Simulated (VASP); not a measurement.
Write the native input for VASP 6.6.1 that does the following.

| Item | Value |
| --- | --- |
| Task | single point |
| Functional | PBE |
| Dispersion | D3(BJ) |
| Potentials or basis | VASP PAW PBE potentials, release 64 (Zr_sv, N, F) |
| Cutoff | 520 eV |
| k mesh | 9 × 9 × 1 |
| Occupations | gaussian, width 0.1 eV |
| Spin | no spin polarisation |
| Dipole correction | yes |
| Further INCAR settings | ALGO = Fast; EDIFF = 1e-06; NBANDS = 30 |

The structure of Zr2NF2 lies in POSCAR:

```
Zr2NF2
1.0
    3.2447000000      0.0000000000      0.0000000000
   -1.6223500000      2.8099926277      0.0000000000
    0.0000000000      0.0000000000     34.0000000000
Zr N F
2 1 2
Direct
    0.3333333333      0.6666666667      0.5384818480
    0.6666666667      0.3333333333      0.4615181520
    0.0000000000      0.0000000000      0.5000000000
    0.0000000000      0.0000000000      0.5712735340
    0.0000000000      0.0000000000      0.4287264660
```

The cell was built by a generator and needn't be a form met in nature.

The input as run:

INCAR

```
SYSTEM = Zr2NF2
ALGO = Fast
DIPOL = 0.5 0.5 0.500
EDIFF = 1E-6
ENCUT = 520
GGA = PE
IDIPOL = 3
ISIF = 2
ISMEAR = 0
IVDW = 12
LASPH = .TRUE.
LCHARG = .TRUE.
LDIPOL = .TRUE.
LELF = .TRUE.
LREAL = .FALSE.
LVACPOTAV = .TRUE.
LVHAR = .TRUE.
LWAVE = .FALSE.
NBANDS = 30
NELM = 60
PREC = Accurate
SIGMA = 0.1
```

KPOINTS

```
k-points
0
G
  9 9 1
  0 0 0
```

Potentials or basis: VASP PAW PBE potentials, release 64 (Zr_sv, N, F).

Command:

```console
$ cat potpaw_PBE.64/Zr_sv/POTCAR potpaw_PBE.64/N/POTCAR potpaw_PBE.64/F/POTCAR > POTCAR
$ mpirun -np 1 vasp_std > vasp.out
```

It gave:

```
Largest force                   : 3.138 eV/Å
Band gap on the k mesh          : none (metal or under the smearing width)
Dispersion energy per atom      : -0.205 eV
Work function of the upper face : 2.18 eV
Work function of the lower face : 2.18 eV
```

Caveat: an odd number of electrons without spin polarisation forces a metal; a magnetic or distorted state may lie lower.

Wall time 6.1 min on 1 thread of AMD EPYC 7R43 64-Core Processor (Zen 3) (shared host), peak memory 0.38 GiB.
